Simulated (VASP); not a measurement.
# SrSiGe (P4/nmm) in VASP: single point with HSE06

Aim: the single point of SrSiGe with HSE06.

Everything below comes from runs of VASP 6.6.1. Logs are shortened: lines on timing, memory, paths and dates and some standing lists are left out, and cuts for length are marked.

### 1 The cell of the first run

The structure is tetragonal, space group P4/nmm (No. 129). Conventional cell: a = 4.395 Å, b = 4.395 Å, c = 7.512 Å, α = 90.00°, β = 90.00°, γ = 90.00°. Within 3.3 Å of Sr (site symmetry 4mm) lie 4 Si at 2.53 Å and 4 Ge at 3.24 Å. Within 3.3 Å of Si (site symmetry -4m2) lie 4 Sr at 2.53 Å and 4 Ge at 3.10 Å and 4 Si at 3.11 Å. Within 4.1 Å of Ge (site symmetry 4mm) lie 4 Si at 3.10 Å and 6 Sr at 3.24 to 4.06 Å.

### 2 Single point, HSE06

POSCAR reads:

```
SrSiGe
1.0
    4.3946080000      0.0000000000      0.0000000000
    0.0000000000      4.3946080000      0.0000000000
    0.0000000000      0.0000000000      7.5122020000
Sr Si Ge
2 2 2
Direct
    0.0000000000      0.5000000000      0.1680000000
    0.5000000000      0.0000000000      0.8320000000
    0.0000000000      0.0000000000      0.0000000000
    0.5000000000      0.5000000000      0.0000000000
    0.0000000000      0.5000000000      0.7080000000
    0.5000000000      0.0000000000      0.2920000000
```

INCAR.step1 reads:

```
PREC = Accurate
ENCUT = 410
EDIFF = 1E-5
ISMEAR = -1
SIGMA = 0.1
LREAL = False
LASPH = True
NELM = 120
ALGO = Normal
ISIF = 2
LWAVE = True
LCHARG = False
NBANDS = 37
GGA = PE
GGA_COMPAT = False
```

INCAR.step2 reads:

```
PREC = Accurate
ENCUT = 410
EDIFF = 1E-6
ISMEAR = -1
SIGMA = 0.1
LREAL = False
LASPH = True
NELM = 120
ALGO = Normal
ISIF = 2
LWAVE = False
LCHARG = False
GGA = PE
LHFCALC = True
HFSCREEN = 0.2079
PRECFOCK = Normal
NBANDS = 37
ISTART = 1
GGA_COMPAT = False
```

KPOINTS reads:

```
Automatic mesh
0
Gamma
  3 3 1
```

Potentials or basis: VASP PAW PBE potentials, release 64 (Sr_sv, Si, Ge_d).

The run is started by

```
cat potpaw_PBE.64/Sr_sv/POTCAR potpaw_PBE.64/Si/POTCAR potpaw_PBE.64/Ge_d/POTCAR > POTCAR
cp INCAR.step1 INCAR
mpirun -np 1 vasp_std > vasp.out
cp INCAR.step2 INCAR
mpirun -np 1 vasp_std > vasp.out
```

OUTCAR:

```text
PREC = Accurate
   ENCUT = 410
   EDIFF = 1E-6
   ISMEAR = -1
   LREAL = False
   LASPH = True
   NELM = 120
   ISIF = 2
   GGA = PE
   LHFCALC = True
   HFSCREEN = 0.2079
   PRECFOCK = Normal
   ISTART = 1

 ion  position               nearest neighbor table
   1  0.000  0.500  0.168-   3 2.53   4 2.53   3 2.53   4 2.53   6 3.24   6 3.24   6 3.24   6 3.24
                             5 3.46   2 4.00   2 4.00   2 4.00   2 4.00
   2  0.500  0.000  0.832-   3 2.53   4 2.53   4 2.53   3 2.53   5 3.24   5 3.24   5 3.24   5 3.24
                             6 3.46   1 4.00   1 4.00   1 4.00   1 4.00
   3  0.000  0.000  0.000-   1 2.53   2 2.53   1 2.53   2 2.53   4 3.11   4 3.11   4 3.11   4 3.11

   4  0.500  0.500  0.000-   1 2.53   2 2.53   2 2.53   1 2.53   3 3.11   3 3.11   3 3.11   3 3.11

   5  0.000  0.500  0.708-   2 3.24   2 3.24   2 3.24   2 3.24   1 3.46
   6  0.500  0.000  0.292-   1 3.24   1 3.24   1 3.24   1 3.24   2 3.46

  LATTYP: Found a simple tetragonal cell.
 ALAT       =     4.3946080000
 C/A-ratio  =     1.7094134448

  Lattice vectors:

 A1 = (   4.3946080000,   0.0000000000,   0.0000000000)
 A2 = (   0.0000000000,   4.3946080000,   0.0000000000)
 A3 = (   0.0000000000,   0.0000000000,   7.5122020000)

Analysis of symmetry for initial positions (statically):
=====================================================================
 Subroutine PRICEL returns:
 Original cell was already a primitive cell.

 Routine SETGRP: Setting up the symmetry group for a
 simple tetragonal supercell.

 Subroutine GETGRP returns: Found 16 space group operations
 (whereof  8 operations were pure point group operations)
 out of a pool of 16 trial point group operations.

The static configuration has the point symmetry D_2d.
 The point group associated with its full space group is D_4h.

Analysis of symmetry for dynamics (positions and initial velocities):
=====================================================================
 Subroutine PRICEL returns:
 Original cell was already a primitive cell.

 Routine SETGRP: Setting up the symmetry group for a
 simple tetragonal supercell.

 Subroutine GETGRP returns: Found 16 space group operations
 (whereof  8 operations were pure point group operations)
 out of a pool of 16 trial point group operations.

The dynamic configuration has the point symmetry D_2d.
 The point group associated with its full space group is D_4h.

 Subroutine INISYM returns: Found 16 space group operations
[... 92 lines left out ...]
   TEBEG  =    0.0;   TEEND  =   0.0 temperature during run
   PSTRESS=    0.0 pullay stress
   NELECT =      56.0000    total number of electrons
   NUPDOWN=      -1.0000    fix difference up-down
   EMIN   =  10.00;   EMAX   =-10.00  energy-range for DOS
   EFERMI =   0.00;   METHOD = LEGACY
   ISMEAR =    -1;   SIGMA  =   0.10  broadening in eV -4-tet -1-fermi 0-gaus
   EFERMI_NEDOS =   21; number of points for ismear=-14 and -15
   IALGO  =     38    algorithm
   IMIX   =      1    mixing-type and parameters
     AMIX     =   0.40;   BMIX     =  1.00
     AMIX_MAG =   1.60;   BMIX_MAG =  1.00
  volume/ion in A,a.u.               =      24.18       163.17
  Fermi-wavevector in a.u.,A,eV,Ry     =   1.191978  2.252512 19.331322  1.420812
  Thomas-Fermi vector in A             =   2.328027
   LORBIT       =      0    0 simple, 1 ext, 2 COOP (PROOUT), +10 PAW based schemes
   GGA     = PE    functional components
   LHFCALC =     T    Hartree Fock is set to
   PRECFOCK=normal    Normal, Fast or Accurate (Low or Medium for compatibility)
   ENCUT4O =  -1.0   cutoff for four orbital integrals eV
   NKREDX  =     1    reduce k-point grid by
   NKREDY  =     1    reduce k-point grid by
   NKREDZ  =     1    reduce k-point grid by
   AEXX    =    0.2500 exact exchange contribution
   HFSCREEN=    0.2079 screening length (either q_TF or 0.3 A-1)
   HFSCREENC=   0.2079 screening length for correlation (either q_TF or 0.3 A-1)
   ENCUTFOCK=  -1.0 apply spherical cutoff to Coloumb kernel
   IVDW    =     0    specifies the selected vdW correction
   LEPSILON=     F    determine dielectric tensor
   LRPA    =     F    only Hartree local field effects (RPA)
 non-spin polarized calculation
  energy-cutoff  :      410.00
  volume of cell :      145.08
 maximum number of plane-waves:      2738
 NGX is ok and might be reduce to    30
  NGX = 24; NGY = 24; NGZ = 40

 number of electron      56.0000010 magnetization

 Free energy of the ion-electron system (eV)
  ---------------------------------------------------
  ext. energy  EPLUGINS =         0.00000000
  ---------------------------------------------------
  free energy    TOTEN  =       -19.87145760 eV

  energy without entropy =      -19.75281841  energy(sigma->0) =      -19.81213801

 E-fermi :   4.7036     XC(G=0):  -7.9227

 val. band max:        4.6561253474   @ k =   0.3333   0.0000   0.0000
 cond. band min:       4.9087968890   @ k =   0.3333   0.3333   0.0000
 fundamental gap:      0.2526715416
 Fermi energy:         4.7036262131

 k-point     1 :       0.0000    0.0000    0.0000
  band No.  band energies     occupation
      1     -33.2093      2.00000
      2     -33.1526      2.00000
      3     -23.7552      2.00000
      4     -23.7550      2.00000
      5     -23.7455      2.00000
      6     -23.7455      2.00000
[... 109 lines left out ...]
     36       8.7841      0.00000
     37       9.8646      0.00000

------------------------ aborting loop because EDIFF is reached ----------------------------------------

  FORCE on cell =-STRESS in cart. coord.  units (eV):
  Direction    XX          YY          ZZ          XY          YZ          ZX
  --------------------------------------------------------------------------------------
  -------------------------------------------------------------------------------------
  Total       17.8414662     17.8414662      7.6372247      0.0000000      0.0000000      0.0000000
  in kB      197.0305563    197.0305563     84.3409730      0.0000000      0.0000000      0.0000000
  external PRESSURE =     159.4673619 kB  Pullay stress =       0.0000000 kB

 VOLUME and BASIS-vectors are now :
 -----------------------------------------------------------------------------
  energy-cutoff  :      410.00
  volume of cell :      145.08
      direct lattice vectors                 reciprocal lattice vectors
     4.394608000  0.000000000  0.000000000     0.227551581  0.000000000  0.000000000
     0.000000000  4.394608000  0.000000000     0.000000000  0.227551581  0.000000000
     0.000000000  0.000000000  7.512202000     0.000000000  0.000000000  0.133116761

 POSITION                                       TOTAL-FORCE (eV/Angst)
 -----------------------------------------------------------------------------------
      0.00000      2.19730      1.26205        -0.000000      0.000000      6.145676
      2.19730      0.00000      6.25015        -0.000000      0.000000     -6.145676
      0.00000      0.00000      0.00000        -0.000000      0.000000      0.000000
      2.19730      2.19730      0.00000         0.000000     -0.000000      0.000000
      0.00000      2.19730      5.31864        -0.000000     -0.000000      1.198645
      2.19730      0.00000      2.19356         0.000000      0.000000     -1.198645
 -----------------------------------------------------------------------------------
    total drift:                               -0.000002     -0.000007     -0.000015

  FREE ENERGIE OF THE ION-ELECTRON SYSTEM (eV)
  ---------------------------------------------------
  free  energy   TOTEN  =       -19.8714576010 eV

  energy  without entropy=      -19.7528184104  energy(sigma->0) =      -19.81213801
```

OUTCAR.step1:

```text
PREC = Accurate
   ENCUT = 410
   EDIFF = 1E-5
   ISMEAR = -1
   LREAL = False
   LASPH = True
[... 339 lines left out ...]
      2.19730      2.19730      0.00000        -0.000000     -0.000000      0.000000
      0.00000      2.19730      5.31864         0.000000      0.000000      0.976289
      2.19730      0.00000      2.19356        -0.000000     -0.000000     -0.976289
 -----------------------------------------------------------------------------------
    total drift:                                0.000000      0.000000      0.000000

  FREE ENERGIE OF THE ION-ELECTRON SYSTEM (eV)
  ---------------------------------------------------
  free  energy   TOTEN  =       -17.2834270508 eV

  energy  without entropy=      -17.1338852721  energy(sigma->0) =      -17.20865616
```

OSZICAR.step1:

```text
N       E                     dE             d eps       ncg     rms          rms(c)
DAV:   1     0.535924919832E+03    0.53592E+03   -0.22539E+04   266   0.228E+03
DAV:   2     0.735253559904E+02   -0.46240E+03   -0.44602E+03   222   0.724E+02
DAV:   3    -0.128593691767E+02   -0.86385E+02   -0.85026E+02   284   0.172E+02
DAV:   4    -0.206412195100E+02   -0.77819E+01   -0.77428E+01   356   0.492E+01
DAV:   5    -0.209064157675E+02   -0.26520E+00   -0.26448E+00   348   0.839E+00    0.631E+01
DAV:   6    -0.173456867543E+02    0.35607E+01   -0.17361E+01   282   0.146E+01    0.262E+01
DAV:   7    -0.173475979559E+02   -0.19112E-02   -0.16987E+00   316   0.601E+00    0.134E+01
DAV:   8    -0.172824747153E+02    0.65123E-01   -0.26707E-01   271   0.186E+00    0.639E-01
DAV:   9    -0.172833627670E+02   -0.88805E-03   -0.17554E-02   340   0.597E-01    0.535E-01
DAV:  10    -0.172834794122E+02   -0.11665E-03   -0.24521E-03   279   0.248E-01    0.151E-01
DAV:  11    -0.172834054375E+02    0.73975E-04   -0.49237E-04   324   0.894E-02    0.356E-02
DAV:  12    -0.172834285672E+02   -0.23130E-04   -0.10791E-04   255   0.567E-02    0.230E-02
DAV:  13    -0.172834270508E+02    0.15164E-05   -0.10947E-05   172   0.155E-02
   1 F= -.17283427E+02 E0= -.17208656E+02  d E =-.149542E+00
```

It took 7.7 min on 1 thread of Intel Xeon 8481C, shared host; peak memory 0.35 GiB.

What came out:

```yaml
Free_energy: -19.8715 eV
Pressure: 15.9 GPa
Largest_force: 6.146 eV/Å
Band_gap_on_the_k_mesh: zero (bands 28 and 29 overlap by 0.16 eV)
```

Forces in eV/Å, atoms in the order of the input:
```
Sr   0.000  0.000  6.146
Sr   0.000  0.000 -6.146
Si   0.000  0.000  0.000
Si   0.000  0.000  0.000
Ge   0.000  0.000  1.199
Ge   0.000  0.000 -1.199
```

Caveat: the k points lie up to 0.84 Å⁻¹ apart, too coarse for converged energies, forces and pressures; the PAW data sets were made with another functional, which shifts forces and pressure a little.

The gap in the log of VASP goes by the Fermi energy; the results here count the filled bands.